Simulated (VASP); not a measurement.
Input:

```
ZrO2
1.0
    0.00000     2.51619     2.51619
    2.51619     0.00000     2.51619
    2.51619     2.51619     0.00000
Zr O
1 2
Direct
  0.00000   0.00000   0.00000
  0.25000   0.25000   0.25000
  0.75000   0.75000   0.75000
```

All values below come from LDA (Ceperley-Alder, Perdew-Zunger), VASP's LDA PAW potentials (set 64) (plane waves; VASP). Settings: 600 eV cut-off, 10×10×10 Γ-centred mesh, Gaussian smearing of 0.050 eV, potentials Zr_sv O.

Each row applies one change to this cell, which was relaxed at other settings and keeps the small stress of the first row; at a fixed cut-off the stress holds a Pulay part, so it need not integrate to ΔE exactly. Stress is in GPa, positive when the cell is compressed; gaps are those on the k-mesh, and 0.00 means metallic.

```json
[
 {"change": "none", "ΔE (meV/atom)": "0.0", "σxx": "-0.42", "σyy": "-0.42", "σzz": "-0.42", "largest shear component, with its sign (GPa)": "0.00", "largest force (eV/Å)": "0.000", "gap (eV)": "3.32"},
 {"change": "atom 3 (O) moved by 0.020 Å along z", "ΔE (meV/atom)": "0.8", "σxx": "-0.39", "σyy": "-0.39", "σzz": "-0.35", "largest shear component, with its sign (GPa)": "0.80", "largest force (eV/Å)": "0.229", "gap (eV)": "3.32"},
 {"change": "atom 3 (O) moved by -0.020 Å along z", "ΔE (meV/atom)": "0.8", "σxx": "-0.39", "σyy": "-0.39", "σzz": "-0.36", "largest shear component, with its sign (GPa)": "-0.80", "largest force (eV/Å)": "0.229", "gap (eV)": "3.32"},
 {"change": "atom 3 (O) moved by 0.040 Å along z", "ΔE (meV/atom)": "3.1", "σxx": "-0.31", "σyy": "-0.31", "σzz": "-0.17", "largest shear component, with its sign (GPa)": "1.61", "largest force (eV/Å)": "0.458", "gap (eV)": "3.32"},
 {"change": "atom 3 (O) moved by -0.040 Å along z", "ΔE (meV/atom)": "3.1", "σxx": "-0.31", "σyy": "-0.31", "σzz": "-0.17", "largest shear component, with its sign (GPa)": "-1.61", "largest force (eV/Å)": "0.458", "gap (eV)": "3.32"},
 {"change": "atom 3 (O) moved by 0.070 Å along z", "ΔE (meV/atom)": "9.4", "σxx": "-0.11", "σyy": "-0.11", "σzz": "0.31", "largest shear component, with its sign (GPa)": "2.83", "largest force (eV/Å)": "0.804", "gap (eV)": "3.31"},
 {"change": "atom 3 (O) moved by -0.070 Å along z", "ΔE (meV/atom)": "9.4", "σxx": "-0.11", "σyy": "-0.11", "σzz": "0.31", "largest shear component, with its sign (GPa)": "-2.83", "largest force (eV/Å)": "0.804", "gap (eV)": "3.31"},
 {"change": "atom 3 (O) moved by 0.100 Å along z", "ΔE (meV/atom)": "19.1", "σxx": "0.21", "σyy": "0.21", "σzz": "1.06", "largest shear component, with its sign (GPa)": "4.05", "largest force (eV/Å)": "1.152", "gap (eV)": "3.31"},
 {"change": "atom 3 (O) moved by -0.100 Å along z", "ΔE (meV/atom)": "19.1", "σxx": "0.21", "σyy": "0.21", "σzz": "1.06", "largest shear component, with its sign (GPa)": "-4.05", "largest force (eV/Å)": "1.152", "gap (eV)": "3.31"},
 {"change": "atom 3 (O) moved by 0.140 Å along z", "ΔE (meV/atom)": "37.6", "σxx": "0.79", "σyy": "0.79", "σzz": "2.45", "largest shear component, with its sign (GPa)": "5.72", "largest force (eV/Å)": "1.624", "gap (eV)": "3.29"},
 {"change": "atom 3 (O) moved by -0.140 Å along z", "ΔE (meV/atom)": "37.6", "σxx": "0.79", "σyy": "0.79", "σzz": "2.45", "largest shear component, with its sign (GPa)": "-5.72", "largest force (eV/Å)": "1.624", "gap (eV)": "3.29"},
 {"change": "atom 3 (O) moved by 0.180 Å along z", "ΔE (meV/atom)": "62.5", "σxx": "1.57", "σyy": "1.57", "σzz": "4.31", "largest shear component, with its sign (GPa)": "7.44", "largest force (eV/Å)": "2.106", "gap (eV)": "3.27"},
 {"change": "atom 3 (O) moved by -0.180 Å along z", "ΔE (meV/atom)": "62.5", "σxx": "1.57", "σyy": "1.57", "σzz": "4.31", "largest shear component, with its sign (GPa)": "-7.44", "largest force (eV/Å)": "2.106", "gap (eV)": "3.27"}
]
```

Failed runs are left out, and for metals the shear rows, which the mesh's noise covers.

The compound is ZrO2 in the fluorite structure, the high-temperature cubic form, which is unstable at 0 K; the monoclinic form is the stable one.
